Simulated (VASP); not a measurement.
All values below come from r2SCAN meta-GGA, VASP's PBE PAW potentials (set 64) (plane waves; VASP 6.6.1).

The input files of a VASP run:

### POSCAR
```
TeSe2
1
    3.6722306578    -2.0372153562    -0.0086819943
    3.6722306578     2.0372153562    -0.0086819943
   -0.1404873049     0.0000000000     5.3605961188
Te Se
1 2
Direct
  0.7222132106   0.2777867894   0.5000000000
  0.0152916056   0.7375048163   0.8374089671
  0.2624951837   0.9847083944   0.1625910329
```

KPOINTS:
```
Automatic
0
gamma
  6 6 4
```

INCAR:
```
# general
SYSTEM  = TeSe2
PREC    = Accurate
ENCUT   = 400
LREAL   = .FALSE.
LASPH   = .TRUE.

# electronic loop
EDIFF   = 1E-6
NELM    = 100
ALGO    = Normal
LMAXMIX = 4
LMIXTAU = .TRUE.

# smearing
ISMEAR  = 0
SIGMA   = 0.05

# functional
METAGGA = R2SCAN

# ions
IBRION  = 2
NSW     = 60
ISIF    = 3
EDIFFG  = -0.02

# output
LWAVE   = .FALSE.
LCHARG  = .FALSE.
```

POTCAR, in this order: Te Se (PBE.64 set). Program: vasp_std.

Energy and stress use the plane-wave basis of the starting cell.

**Question.** What does the run give for the energy per atom (σ→0), volume per atom?

**Answer.** 
```
Property                                Result
---------------------  -----------------------
energy per atom (σ→0)  -1738.6 kJ/mol of atoms
volume per atom                  30.87 Å³/atom
```

### OSZICAR
```
...
DAV:   2    -0.540581210695E+02    0.45487E-03   -0.31021E-03  1397   0.373E-01    0.108E-01
DAV:   3    -0.540578647780E+02    0.25629E-03   -0.68136E-04  1302   0.169E-01    0.488E-02
DAV:   4    -0.540578533091E+02    0.11469E-04   -0.84653E-05  1362   0.781E-02    0.263E-02
DAV:   5    -0.540578339112E+02    0.19398E-04   -0.61160E-05  1307   0.740E-02    0.155E-02
DAV:   6    -0.540578669392E+02   -0.33028E-04   -0.33711E-05  1252   0.567E-02    0.373E-03
DAV:   7    -0.540578691867E+02   -0.22474E-05   -0.47568E-06  1297   0.213E-02    0.274E-03
DAV:   8    -0.540578699872E+02   -0.80049E-06   -0.10655E-06   831   0.102E-02
  13 F= -.54057870E+02 E0= -.54057870E+02  d E =-.220916E-03
```

The structure comes from a computed database's TeSe2 entry (C2); how it stands against other phases isn't given here. This run relaxes it. Symmetry was kept, so distortions that lower it aren't found. The start is the result of an earlier pass.
